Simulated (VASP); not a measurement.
Calculation: PBE GGA + U (Dudarev), VASP's PBE PAW potentials (set 64) (plane waves; VASP 6.6.1).

Input for VASP

**INCAR**
```
# general
SYSTEM   =VO2
PREC     =Accurate
ENCUT    =520
LREAL    =.False.
LASPH    =.True.

# electronic loop
EDIFF    =1E-6
NELM     =100
ALGO     =Normal
LMAXMIX  =4

# smearing
ISMEAR   =0
SIGMA    =0.05

# functional
GGA      =PE

# spin
ISPIN    =2

# DFT+U
LDAU     =.True.
LDAUTYPE =2
LDAUL    =2 -1
LDAUU    =3.25 0
LDAUJ    =0 0
LDAUPRINT=1

# ions
ISIF     =2

# output
LWAVE    =.False.
LCHARG   =.False.
LORBIT   =11
```

**KPOINTS**
```
Automatic mesh
0
Gamma
8 8 10
0 0 0
```

POSCAR:
```
VO2
4.5076710
  1.0000000895   0.0000000000   0.0000000000
  0.0000000000   1.0000000895   0.0000000000
  0.0000000000   0.0000000000   0.6739861526
V O
2 4
Cart
  0.0000000000   1.0000000895   0.0000000000
  0.5000000447   0.5000000447   0.3369930763
  0.2995294863   0.2995294863   0.0000000000
  0.7004706032   0.7004706032   0.0000000000
  0.2004705584   0.7995295311   0.3369930763
  0.7995295311   0.2004705584   0.3369930763
```

POTCAR, in this order: V_sv O (PBE.64 set). Program: vasp_std. The INCAR's line for the spin-polarised start is left out here.

What VASP printed:

OUTCAR:
```
 ion  position               nearest neighbor table
   1  0.000  0.000  0.000-   3 1.91   4 1.91   5 1.99   6 1.99   5 1.99   6 1.99
   2  0.500  0.500  0.500-   5 1.91   6 1.91   3 1.99   4 1.99   3 1.99   4 1.99
   3  0.300  0.300  0.000-   1 1.91   2 1.99   2 1.99
   4  0.700  0.700  0.000-   1 1.91   2 1.99   2 1.99
   5  0.200  0.800  0.500-   2 1.91   1 1.99   1 1.99
   6  0.800  0.200  0.500-   2 1.91   1 1.99   1 1.99
  LATTYP: Found a simple tetragonal cell.
 ALAT       =     4.5076714034
 C/A-ratio  =     0.6739860923
 Subroutine PRICEL returns:
 Original cell was already a primitive cell.
 Subroutine GETGRP returns: Found 16 space group operations
The static configuration has the point symmetry D_2h.
 The point group associated with its full space group is D_4h.
The dynamic configuration has the point symmetry D_2h.
The overall configuration has the point symmetry D_2h.
 Subroutine INISYM returns: Found 16 space group operations
 Subroutine IBZKPT returns following result:
 Found     90 irreducible k-points:

 Following reciprocal coordinates:
            Coordinates               Weight
  0.000000  0.000000  0.000000      1.000000
  0.125000  0.000000  0.000000      4.000000
...
```

### OSZICAR
```
       N       E                     dE             d eps       ncg     rms          rms(c)
DAV:   1     0.655110463567E+03    0.65511E+03   -0.27840E+04 11208   0.174E+03
DAV:   2     0.770834499400E+01   -0.64740E+03   -0.62213E+03 12333   0.533E+02
DAV:   3    -0.623927178276E+02   -0.70101E+02   -0.68912E+02 14068   0.166E+02
DAV:   4    -0.639509967510E+02   -0.15583E+01   -0.15399E+01 12919   0.253E+01
DAV:   5    -0.639715803962E+02   -0.20584E-01   -0.20567E-01 12910   0.319E+00    0.430E+01
DAV:   6    -0.495586568539E+02    0.14413E+02   -0.14577E+02 12773   0.897E+01    0.252E+01
DAV:   7    -0.478577303767E+02    0.17009E+01   -0.63326E+01 14168   0.658E+01    0.185E+01
DAV:   8    -0.466529626481E+02    0.12048E+01   -0.49112E+00 14262   0.190E+01    0.750E+00
DAV:   9    -0.465236286074E+02    0.12933E+00   -0.23286E+00 14212   0.113E+01    0.252E+00
DAV:  10    -0.465720663347E+02   -0.48438E-01   -0.18018E-01 14221   0.372E+00    0.118E+00
DAV:  11    -0.465851708293E+02   -0.13104E-01   -0.22012E-02 13128   0.114E+00    0.366E-01
DAV:  12    -0.465878068847E+02   -0.26361E-02   -0.28636E-03 14534   0.381E-01    0.149E-01
DAV:  13    -0.465879001009E+02   -0.93216E-04   -0.44334E-04 12211   0.143E-01    0.686E-02
DAV:  14    -0.465879353996E+02   -0.35299E-04   -0.14071E-04 13208   0.768E-02    0.247E-02
DAV:  15    -0.465879385067E+02   -0.31071E-05   -0.97057E-06 12937   0.275E-02    0.125E-02
DAV:  16    -0.465879385734E+02   -0.66691E-07   -0.28880E-06 10797   0.139E-02
   1 F= -.46587939E+02 E0= -.46587939E+02  d E =-.161426E-12  mag=     1.9999
```

**OUTCAR**
```
------------------------ aborting loop because EDIFF is reached ----------------------------------------
  FORCE on cell =-STRESS in cart. coord.  units (eV):
  Direction    XX          YY          ZZ          XY          YZ          ZX
  --------------------------------------------------------------------------------------
  Total        0.0208656      0.0208656     -0.0386112      0.0000000      0.0000000      0.0000000
  in kB        0.5415447      0.5415447     -1.0021110      0.0000000      0.0000000      0.0000000
  external PRESSURE =       0.0269928 kB  Pullay stress =       0.0000000 kB
  volume of cell :       61.73
      direct lattice vectors                 reciprocal lattice vectors
     4.507671403  0.000000000  0.000000000     0.221844032  0.000000000  0.000000000
     0.000000000  4.507671403  0.000000000     0.000000000  0.221844032  0.000000000
     0.000000000  0.000000000  3.038107834     0.000000000  0.000000000  0.329152240
  FREE ENERGIE OF THE ION-ELECTRON SYSTEM (eV)
  ---------------------------------------------------
  free  energy   TOTEN  =       -46.5879385734 eV

  energy  without entropy=      -46.5879385734  energy(sigma->0) =      -46.58793857

 total charge

# of ion       s       p       d       tot
------------------------------------------
    1        2.278   6.316   2.725  11.318
    2        2.278   6.316   2.725  11.318
    3        1.569   3.485   0.000   5.054
    4        1.569   3.485   0.000   5.054
    5        1.569   3.485   0.000   5.054
    6        1.569   3.485   0.000   5.054
--------------------------------------------------
tot         10.830  26.571   5.450  42.850

 magnetization (x)

# of ion       s       p       d       tot
------------------------------------------
    1        0.014   0.013   1.049   1.076
    2        0.014   0.013   1.049   1.076
    3       -0.002  -0.050   0.000  -0.052
    4       -0.002  -0.050   0.000  -0.052
    5       -0.002  -0.050   0.000  -0.052
    6       -0.002  -0.050   0.000  -0.052
--------------------------------------------------
tot          0.021  -0.174   2.098   1.945
```
(Selected blocks of OUTCAR.)

The run has a spin-polarised start. Other spin orders were not tried in this run.

The structure comes from a computed database's VO2 entry (P4_2/mnm); how it stands against other phases isn't given here. It was relaxed first.
